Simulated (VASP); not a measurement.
Output of a VASP run:

File OSZICAR:
```
...
DAV:  11    -0.961677857695E+02    0.15993E-01   -0.19655E-02   626   0.109E+00    0.153E-01
DAV:  12    -0.962095829623E+02   -0.41797E-01   -0.46136E-02   530   0.195E+00    0.289E-01
DAV:  13    -0.962113118927E+02   -0.17289E-02   -0.87092E-03   530   0.865E-01    0.703E-02
DAV:  14    -0.962158703371E+02   -0.45584E-02   -0.51044E-03   530   0.582E-01    0.720E-02
DAV:  15    -0.962149285781E+02    0.94176E-03   -0.37788E-04   566   0.173E-01    0.219E-02
DAV:  16    -0.962160798461E+02   -0.11513E-02   -0.68426E-04   544   0.237E-01    0.347E-02
DAV:  17    -0.962160894416E+02   -0.95956E-05   -0.38431E-05   632   0.504E-02    0.238E-02
DAV:  18    -0.962160567111E+02    0.32731E-04   -0.14965E-05   558   0.377E-02    0.120E-02
DAV:  19    -0.962160924449E+02   -0.35734E-04   -0.56139E-06   540   0.208E-02    0.106E-02
DAV:  20    -0.962160996170E+02   -0.71721E-05   -0.23321E-06   496   0.135E-02    0.441E-03
DAV:  21    -0.962161088766E+02   -0.92595E-05   -0.44333E-06   520   0.192E-02    0.318E-03
DAV:  22    -0.962161088918E+02   -0.15217E-07   -0.56316E-08   322   0.203E-03
   1 F= -.96216109E+02 E0= -.96216109E+02  d E =-.962161E+02
       N       E                     dE             d eps       ncg     rms          rms(c)
DAV:   1    -0.969195791381E+02   -0.70347E+00   -0.17271E+01   692   0.411E+01    0.457E+00
DAV:   2    -0.963920508153E+02    0.52753E+00   -0.96024E-01   618   0.911E+00    0.195E+00
DAV:   3    -0.962481770415E+02    0.14387E+00   -0.49659E-01   660   0.611E+00    0.536E-01
DAV:   4    -0.962648597704E+02   -0.16683E-01   -0.38798E-02   520   0.158E+00    0.375E-01
DAV:   5    -0.962310599550E+02    0.33800E-01   -0.37527E-02   520   0.165E+00    0.143E-01
DAV:   6    -0.962643499961E+02   -0.33290E-01   -0.28763E-02   520   0.139E+00    0.839E-02
DAV:   7    -0.962650678682E+02   -0.71787E-03   -0.11812E-03   544   0.309E-01    0.174E-02
DAV:   8    -0.962653902694E+02   -0.32240E-03   -0.40600E-04   522   0.182E-01    0.730E-03
DAV:   9    -0.962654821342E+02   -0.91865E-04   -0.97893E-05   528   0.948E-02    0.401E-03
DAV:  10    -0.962655082810E+02   -0.26147E-04   -0.93186E-06   592   0.228E-02    0.226E-03
DAV:  11    -0.962655245831E+02   -0.16302E-04   -0.12427E-05   528   0.315E-02    0.511E-04
DAV:  12    -0.962655268429E+02   -0.22598E-05   -0.24199E-06   430   0.134E-02    0.541E-04
DAV:  13    -0.962655273840E+02   -0.54114E-06   -0.16302E-07   310   0.369E-03
   2 F= -.96265527E+02 E0= -.96265527E+02  d E =-.494185E-01
       N       E                     dE             d eps       ncg     rms          rms(c)
DAV:   1    -0.962805201949E+02   -0.14993E-01   -0.36057E-01   690   0.564E+00    0.681E-01
DAV:   2    -0.962689778101E+02    0.11542E-01   -0.20638E-02   634   0.133E+00    0.285E-01
DAV:   3    -0.962660922385E+02    0.28856E-02   -0.10221E-02   648   0.910E-01    0.777E-02
DAV:   4    -0.962662085456E+02   -0.11631E-03   -0.90339E-04   520   0.242E-01    0.477E-02
DAV:   5    -0.962659095267E+02    0.29902E-03   -0.66406E-04   520   0.220E-01    0.214E-02
DAV:   6    -0.962662359580E+02   -0.32643E-03   -0.43895E-04   520   0.175E-01    0.126E-02
DAV:   7    -0.962662565586E+02   -0.20601E-04   -0.40779E-05   520   0.561E-02    0.292E-03
DAV:   8    -0.962662671019E+02   -0.10543E-04   -0.95089E-06   532   0.274E-02    0.810E-04
DAV:   9    -0.962662683695E+02   -0.12676E-05   -0.14618E-06   380   0.111E-02    0.839E-04
DAV:  10    -0.962662688275E+02   -0.45800E-06   -0.26922E-07   312   0.432E-03
   3 F= -.96266269E+02 E0= -.96266269E+02  d E =-.501599E-01
```

File OUTCAR:
```
------------------------ aborting loop because EDIFF is reached ----------------------------------------
  FORCE on cell =-STRESS in cart. coord.  units (eV):
  Direction    XX          YY          ZZ          XY          YZ          ZX
  --------------------------------------------------------------------------------------
  Total       -0.0035721     -0.0035721     -0.0035721      0.0000000      0.0000000      0.0000000
  in kB       -0.0287732     -0.0287732     -0.0287732      0.0000000      0.0000000      0.0000000
  external PRESSURE =      -0.0287732 kB  Pullay stress =       0.0000000 kB
  volume of cell :      198.90
      direct lattice vectors                 reciprocal lattice vectors
     5.837341703 -0.000000000  0.000000000     0.171310855  0.000000000  0.000000000
    -0.000000000  5.837341703  0.000000000     0.000000000  0.171310855  0.000000000
    -0.000000000 -0.000000000  5.837341703    -0.000000000 -0.000000000  0.171310855
 POSITION                                       TOTAL-FORCE (eV/Angst)
 -----------------------------------------------------------------------------------
      0.00000      0.00000      0.00000         0.000000      0.000000      0.000000
      2.91867      2.91867      2.91867        -0.000000      0.000000      0.000000
      2.91867     -0.00000      2.91867         0.000000     -0.000000      0.000000
     -0.00000      2.91867      2.91867         0.000000     -0.000000      0.000000
      2.91867      2.91867      0.00000         0.000000      0.000000      0.000000
 -----------------------------------------------------------------------------------
    total drift:                                0.000000      0.000000     -0.000000
  FREE ENERGIE OF THE ION-ELECTRON SYSTEM (eV)
  ---------------------------------------------------
  free  energy   TOTEN  =       -96.2662688275 eV

  energy  without entropy=      -96.2662688275  energy(sigma->0) =      -96.26626883

 reached required accuracy - stopping structural energy minimisation
```
(Selected blocks of OUTCAR.)

### POSCAR
```
CsSnBr3
1
    5.7250690797    -0.0000000000     0.0000000000
   -0.0000000000     5.7250690797    -0.0000000000
    0.0000000000    -0.0000000000     5.7250690797
Cs Sn Br
1 1 3
Direct
  0.0000000000   0.0000000000   0.0000000000
  0.5000000000   0.5000000000   0.5000000000
  0.5000000000   0.0000000000   0.5000000000
  0.0000000000   0.5000000000   0.5000000000
  0.5000000000   0.5000000000   0.0000000000
```

**Question.** Reconstruct the remaining input files.

**Answer.** Several could match; the one computed here: the input of the run itself, r2SCAN meta-GGA, plane waves, VASP's PBE PAW potentials (set 64).

### KPOINTS
```
Automatic mesh
0
Gamma
4 4 4
0 0 0
```

**INCAR**
```
SYSTEM  =  CsSnBr3
ENCUT  =  400
PREC  =  Accurate
ISMEAR  =  0
NELM  =  100   ! most electronic steps
LWAVE  =  F
IBRION  =  2   ! conjugate gradients
ISIF  =  3
LCHARG  =  F
METAGGA  =  R2SCAN
SIGMA  =  0.05
ALGO  =  Normal   ! blocked Davidson
LMIXTAU  =  T
LMAXMIX  =  4   ! l cut-off of mixed one-centre charges
EDIFF  =  1E-6   ! SCF stop (eV)
LASPH  =  T
EDIFFG  =  -0.02
NSW  =  60
LREAL  =  F   ! projection in real space or not
```

POTCAR, in this order: Cs_sv Sn_d Br (PBE.64 set). Program: vasp_std.

Energy and stress use the plane-wave basis of the starting cell.

The structure comes from a computed database's CsSnBr3 entry (Pm-3m); how it stands against other phases isn't given here. This run relaxes it. Symmetry was kept, so distortions that lower it aren't found. The start is the result of an earlier pass.
